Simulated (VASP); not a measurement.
Method: LDA (Ceperley-Alder, Perdew-Zunger) with spin-orbit coupling, VASP's LDA PAW potentials (set 64) (plane waves; VASP).

The input files of a VASP run:

### INCAR
```
SYSTEM=ScRu
PREC=Accurate; ENCUT=300; LREAL=F
LASPH=T
EDIFF=1E-6; NELM=100; ALGO=Normal
LMAXMIX=4
ISMEAR=-1; SIGMA=0.1
GGA_COMPAT=F
MAGMOM=0.0 0.0 0.0 0.0 0.0 0.0
LSORBIT=T; LNONCOLLINEAR=T
ISIF=2
LWAVE=F; LCHARG=F; LORBIT=11
```

File KPOINTS:
```
Regular mesh
0
G
 14 14 14
```

POSCAR:
```
ScRu
1
    3.1985300000     0.0000000000     0.0000000000
    0.0000000000     3.1985300000     0.0000000000
    0.0000000000     0.0000000000     3.1985300000
Sc Ru
1 1
Direct
  0.5000000000   0.5000000000   0.5000000000
  0.0000000000   0.0000000000   0.0000000000
```

POTCAR, in this order: Sc_sv Ru_pv (LDA.64 set). Program: vasp_ncl.

Output of the run:

**OSZICAR**
```
       N       E                     dE             d eps       ncg     rms          rms(c)
DAV:   1     0.279932963574E+03    0.27993E+03   -0.99036E+03  8656   0.119E+03
DAV:   2     0.439634639033E+01   -0.27554E+03   -0.27031E+03  8480   0.572E+02
DAV:   3    -0.190230871485E+02   -0.23419E+02   -0.21628E+02 13296   0.154E+02
DAV:   4    -0.198145556948E+02   -0.79147E+00   -0.76899E+00 12200   0.265E+01
DAV:   5    -0.198269007127E+02   -0.12345E-01   -0.12327E-01 11288   0.396E+00    0.110E+01
DAV:   6    -0.188436533100E+02    0.98325E+00   -0.26111E+00 11240   0.228E+01    0.527E+00
DAV:   7    -0.187683388595E+02    0.75314E-01   -0.15950E+00 10456   0.108E+01    0.291E+00
DAV:   8    -0.186183680114E+02    0.14997E+00   -0.50430E-01 11664   0.830E+00    0.788E-01
DAV:   9    -0.186124613784E+02    0.59066E-02   -0.14169E-02 10840   0.180E+00    0.487E-01
DAV:  10    -0.186121107040E+02    0.35067E-03   -0.86413E-04 12392   0.331E-01    0.109E-01
DAV:  11    -0.186120766795E+02    0.34024E-04   -0.36275E-04 10936   0.284E-01    0.431E-02
DAV:  12    -0.186120754484E+02    0.12311E-05   -0.71010E-05 12312   0.114E-01    0.121E-02
DAV:  13    -0.186120731040E+02    0.23444E-05   -0.10435E-05 11632   0.419E-02    0.160E-03
DAV:  14    -0.186120731386E+02   -0.34625E-07   -0.18807E-07  5192   0.605E-03
   1 F= -.18612073E+02 E0= -.18581439E+02  d E =-.612691E-01  mag=     0.0000    -0.0000    -0.0000
```

File OUTCAR:
```
------------------------ aborting loop because EDIFF is reached ----------------------------------------
  FORCE on cell =-STRESS in cart. coord.  units (eV):
  Direction    XX          YY          ZZ          XY          YZ          ZX
  --------------------------------------------------------------------------------------
  Total       -1.7933121     -1.7933121     -1.7933121      0.0000000      0.0000000     -0.0000000
  in kB      -87.8041793    -87.8041793    -87.8041793      0.0000000      0.0000000     -0.0000000
  external PRESSURE =     -87.8041793 kB  Pullay stress =       0.0000000 kB
  volume of cell :       32.72
      direct lattice vectors                 reciprocal lattice vectors
     3.198530000  0.000000000  0.000000000     0.312643621  0.000000000  0.000000000
     0.000000000  3.198530000  0.000000000     0.000000000  0.312643621  0.000000000
     0.000000000  0.000000000  3.198530000     0.000000000  0.000000000  0.312643621
 POSITION                                       TOTAL-FORCE (eV/Angst)
 -----------------------------------------------------------------------------------
      1.59926      1.59926      1.59926         0.000000      0.000000      0.000000
      0.00000      0.00000      0.00000         0.000000      0.000000      0.000000
 -----------------------------------------------------------------------------------
    total drift:                                0.000000      0.000000      0.000000
  FREE ENERGIE OF THE ION-ELECTRON SYSTEM (eV)
  ---------------------------------------------------
  free  energy   TOTEN  =       -18.6120731386 eV

  energy  without entropy=      -18.5508040827  energy(sigma->0) =      -18.58143861

 total charge

# of ion       s       p       d       tot
------------------------------------------
    1        2.295   6.201   1.181   9.677
    2        0.380   6.144   6.158  12.682
--------------------------------------------------
tot          2.676  12.345   7.338  22.359

 magnetization (x)

# of ion       s       p       d       tot
------------------------------------------
    1        0.000  -0.000   0.000   0.000
    2        0.000   0.000   0.000   0.000
--------------------------------------------------
tot          0.000  -0.000   0.000   0.000

 magnetization (y)

# of ion       s       p       d       tot
------------------------------------------
    1       -0.000   0.000   0.000   0.000
    2        0.000  -0.000   0.000   0.000
--------------------------------------------------
tot          0.000  -0.000   0.000   0.000

 magnetization (z)

# of ion       s       p       d       tot
------------------------------------------
    1        0.000   0.000  -0.000  -0.000
    2        0.000  -0.000   0.000   0.000
--------------------------------------------------
tot          0.000   0.000  -0.000   0.000

 Ion:    1  E_soc:     -0.0080728

 Ion:    2  E_soc:     -0.2810100
```
(Selected blocks of OUTCAR.)

At this cut-off the stress carries a Pulay error, which pulls relaxed volumes low.

The structure comes from a computed database's ScRu entry; how it stands against other phases isn't given here. The cell was not relaxed at this level. The run is one of a series of settings (GGA_COMPAT = .FALSE., LNONCOLLINEAR = .TRUE., LSORBIT = .TRUE., MAGMOM = 0.0 0.0 0.0 0.0 0.0 0.0, program vasp_ncl against the base run), some of them coarse on purpose.
